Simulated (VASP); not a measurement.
All values below come from PBEsol GGA, VASP's PBE PAW potentials (set 64) (plane waves; VASP 6.6.1).

The input files of a VASP run:

**KPOINTS**
```
Automatic mesh
0
G
  8 8 8
```

**POSCAR**
```
Mg2Sn
1.0
  0.0000000000   3.2660383323   3.2660383323
  3.2660383323   0.0000000000   3.2660383323
  3.2660383323   3.2660383323   0.0000000000
Mg Sn
2 1
Direct
  0.2500000000   0.2500000000   0.2500000000
  0.7500000000   0.7500000000   0.7500000000
  0.0000000000   0.0000000000   0.0000000000
```

### INCAR
```
ALGO=Normal
EDIFF=1E-6
EDIFFG=-0.02
ENCUT=500
GGA=PS
IBRION=2
ISIF=3
ISMEAR=1
LASPH=.TRUE.
LCHARG=.FALSE.
LMAXMIX=4
LREAL=.FALSE.
LWAVE=.FALSE.
NELM=100
NSW=40
PREC=Accurate
PSTRESS=100
SIGMA=0.1
SYSTEM=Mg2Sn
```

POTCAR, in this order: Mg Sn_d (PBE.64 set). Program: vasp_std.

The run wrote:

File OUTCAR:
```
 ion  position               nearest neighbor table
   1  0.250  0.250  0.250-   3 2.83   3 2.83   3 2.83   3 2.83   2 3.27   2 3.27   2 3.27   2 3.27
                             2 3.27   2 3.27
   2  0.750  0.750  0.750-   3 2.83   3 2.83   3 2.83   3 2.83   1 3.27   1 3.27   1 3.27   1 3.27
                             1 3.27   1 3.27
   3  0.000  0.000  0.000-   1 2.83   2 2.83   2 2.83   2 2.83   2 2.83   1 2.83   1 2.83   1 2.83
  LATTYP: Found a face centered cubic cell.
 ALAT       =     6.5320766646
 Subroutine PRICEL returns:
 Original cell was already a primitive cell.
 Subroutine GETGRP returns: Found 48 space group operations
The static configuration has the point symmetry O_h .
The dynamic configuration has the point symmetry O_h .
 Subroutine INISYM returns: Found 48 space group operations
 Subroutine IBZKPT returns following result:
 Found     29 irreducible k-points:

 Following reciprocal coordinates:
            Coordinates               Weight
  0.000000  0.000000  0.000000      1.000000
  0.125000  0.000000  0.000000      8.000000
  0.250000  0.000000  0.000000      8.000000
  0.375000  0.000000  0.000000      8.000000
  0.500000  0.000000  0.000000      4.000000
  0.125000  0.125000  0.000000      6.000000
  0.250000  0.125000  0.000000     24.000000
  0.375000  0.125000  0.000000     24.000000
  0.500000  0.125000  0.000000     24.000000
 -0.375000  0.125000  0.000000     24.000000
 -0.250000  0.125000  0.000000     24.000000
 -0.125000  0.125000  0.000000     12.000000
  0.250000  0.250000  0.000000      6.000000
  0.375000  0.250000  0.000000     24.000000
  0.500000  0.250000  0.000000     24.000000
 -0.375000  0.250000  0.000000     24.000000
 -0.250000  0.250000  0.000000     12.000000
  0.375000  0.375000  0.000000      6.000000
  0.500000  0.375000  0.000000     24.000000
 -0.375000  0.375000  0.000000     12.000000
  0.500000  0.500000  0.000000      3.000000
  0.375000  0.250000  0.125000     24.000000
  0.500000  0.250000  0.125000     48.000000
 -0.375000  0.250000  0.125000     24.000000
  0.500000  0.375000  0.125000     24.000000
 -0.375000  0.375000  0.125000     48.000000
 -0.250000  0.375000  0.125000     24.000000
 -0.375000  0.500000  0.125000     12.000000
 -0.250000  0.500000  0.250000      6.000000
   k-points           NKPTS =     29   k-points in BZ     NKDIM =     29   number of bands    NBANDS=     13
   number of dos      NEDOS =    301   number of ions     NIONS =      3
   total plane-waves  NPLWV =  46656
   dimension x,y,z NGX =    36 NGY =   36 NGZ =   36
   dimension x,y,z NGXF=    72 NGYF=   72 NGZF=   72
   ions per type =               2   1
   PREC   = accura    normal or accurate (medium, high low for compatibility)
   ISTART =      0    job   : 0-new  1-cont  2-samecut
   ICHARG =      2    charge: 1-file 2-atom 10-const
   ISPIN  =      1    spin polarized calculation?
   LNONCOLLINEAR =      F non collinear calculations
   LSORBIT =      F    spin-orbit coupling
   INIWAV =      1    electr: 0-lowe 1-rand  2-diag
   ENCUT  =  500.0 eV  36.75 Ry    6.06 a.u.   8.42  8.42  8.42*2*pi/ulx,y,z
   NELM   =    100;   NELMIN=  2; NELMDL= -5     # of ELM steps
   EDIFF  = 0.1E-05   stopping-criterion for ELM
   LREAL  =      F    real-space projection
   NLSPLINE    = F    spline interpolate recip. space projectors
   LMAXMIX     =    4 max onsite mixed and CHGCAR
   VOSKOWN=      0    Vosko Wilk Nusair interpolation
   EDIFFG = -.2E-01   stopping-criterion for IOM
   NSW    =     40    number of steps for IOM
   NBLOCK =      1;   KBLOCK =     40    inner block; outer block
   IBRION =      2    ionic relax: 0-MD 1-quasi-New 2-CG
   NFREE  =      1    steps in history (QN), initial steepest desc. (CG)
   ISIF   =      3    stress and relaxation
   ISYM   =      2    0-nonsym 1-usesym 2-fastsym
...
```

File OSZICAR:
```
       N       E                     dE             d eps       ncg     rms          rms(c)
DAV:   1     0.877936425789E+02    0.87794E+02   -0.84037E+03   764   0.145E+03
DAV:   2    -0.158961911189E+01   -0.89383E+02   -0.87164E+02   784   0.321E+02
DAV:   3    -0.838422955487E+01   -0.67946E+01   -0.65661E+01   972   0.827E+01
DAV:   4    -0.855584440950E+01   -0.17161E+00   -0.17156E+00   872   0.145E+01
DAV:   5    -0.856261864698E+01   -0.67742E-02   -0.67741E-02  1064   0.271E+00    0.358E+00
DAV:   6    -0.831044639773E+01    0.25217E+00   -0.23144E-01   894   0.220E+00    0.201E+00
DAV:   7    -0.822786964444E+01    0.82577E-01   -0.22603E-01   884   0.350E+00    0.410E-01
DAV:   8    -0.822771871829E+01    0.15093E-03   -0.12415E-02   894   0.141E+00    0.159E-01
DAV:   9    -0.822769387806E+01    0.24840E-04   -0.76438E-04   944   0.368E-01    0.305E-02
DAV:  10    -0.822767767475E+01    0.16203E-04   -0.11400E-04   867   0.686E-02    0.125E-02
DAV:  11    -0.822767744485E+01    0.22990E-06   -0.84756E-06   912   0.314E-02
   1 F= -.38787391E+01 E0= -.38788310E+01  d E =-.387874E+01
       N       E                     dE             d eps       ncg     rms          rms(c)
DAV:   1    -0.977281260301E+01   -0.15451E+01   -0.33705E+01   934   0.897E+01    0.749E+00
DAV:   2    -0.813911767357E+01    0.16337E+01   -0.35242E+00   894   0.348E+01    0.298E+00
DAV:   3    -0.787510999192E+01    0.26401E+00   -0.53485E-01   949   0.123E+01    0.747E-01
DAV:   4    -0.785034570144E+01    0.24764E-01   -0.30145E-02   982   0.136E+00    0.145E-01
DAV:   5    -0.784903967524E+01    0.13060E-02   -0.73985E-04   839   0.358E-01    0.756E-02
DAV:   6    -0.784834930544E+01    0.69037E-03   -0.44187E-04  1120   0.203E-01    0.201E-02
DAV:   7    -0.784834869846E+01    0.60697E-06   -0.13697E-05   974   0.562E-02    0.534E-03
DAV:   8    -0.784834874631E+01   -0.47845E-07   -0.42596E-07   498   0.949E-03
   2 F= -.39305576E+01 E0= -.39306900E+01  d E =-.518184E-01
       N       E                     dE             d eps       ncg     rms          rms(c)
DAV:   1    -0.823571399196E+01   -0.38737E+00   -0.45477E+00   934   0.390E+01    0.241E+00
DAV:   2    -0.805549783232E+01    0.18022E+00   -0.33458E-01   894   0.100E+01    0.107E+00
DAV:   3    -0.801891705727E+01    0.36581E-01   -0.97778E-02   961   0.514E+00    0.214E-01
DAV:   4    -0.801637201958E+01    0.25450E-02   -0.46107E-03   877   0.751E-01    0.654E-02
DAV:   5    -0.801606831287E+01    0.30371E-03   -0.27828E-04  1120   0.189E-01    0.251E-02
DAV:   6    -0.801598457150E+01    0.83741E-04   -0.10264E-04   919   0.174E-01    0.815E-03
DAV:   7    -0.801597898469E+01    0.55868E-05   -0.37078E-06   865   0.236E-02    0.424E-03
DAV:   8    -0.801597921046E+01   -0.22577E-06   -0.17406E-07   432   0.605E-03
   3 F= -.39535050E+01 E0= -.39536356E+01  d E =-.747659E-01
```

OUTCAR:
```
------------------------ aborting loop because EDIFF is reached ----------------------------------------
  FORCE on cell =-STRESS in cart. coord.  units (eV):
  Direction    XX          YY          ZZ          XY          YZ          ZX
  --------------------------------------------------------------------------------------
  Total        4.0786923      4.0786923      4.0786923      0.0000000     -0.0000000      0.0000000
  in kB      100.3992189    100.3992189    100.3992189      0.0000000     -0.0000000      0.0000000
  external PRESSURE =       0.3992189 kB  Pullay stress =     100.0000000 kB
  volume of cell :       65.09
      direct lattice vectors                 reciprocal lattice vectors
     0.000000000  3.192692313  3.192692313    -0.156607637  0.156607637  0.156607637
     3.192692313  0.000000000  3.192692313     0.156607637 -0.156607637  0.156607637
     3.192692313  3.192692313 -0.000000000     0.156607637  0.156607637 -0.156607637
  FREE ENERGIE OF THE ION-ELECTRON SYSTEM (eV)
  ---------------------------------------------------
  free  energy   TOTEN  =        -8.0159792105 eV

  energy  without entropy=       -8.0163710200  energy(sigma->0) =       -8.01610981
  enthalpy is  TOTEN    =        -3.9535050362 eV   P V=        4.0624741742

 reached required accuracy - stopping structural energy minimisation
```
(Selected blocks of OUTCAR.)

File CONTCAR:
```
Mg2Sn
   1.00000000000000
     0.0000000000000000    3.1926923130356739    3.1926923130356739
     3.1926923130356739    0.0000000000000000    3.1926923130356739
     3.1926923130356739    3.1926923130356739   -0.0000000000000000
  Mg              Sn
     2     1
Direct
     0.2500000000000000    0.2500000000000000    0.2500000000000000
     0.7500000000000000    0.7500000000000000    0.7500000000000000
     0.0000000000000000    0.0000000000000000    0.0000000000000000
```

Energy and stress use the plane-wave basis of the starting cell.

The compound is Mg2Sn in the antifluorite structure. This run relaxes it under an external pressure of 10 GPa. Symmetry was kept, so distortions that lower it aren't found.
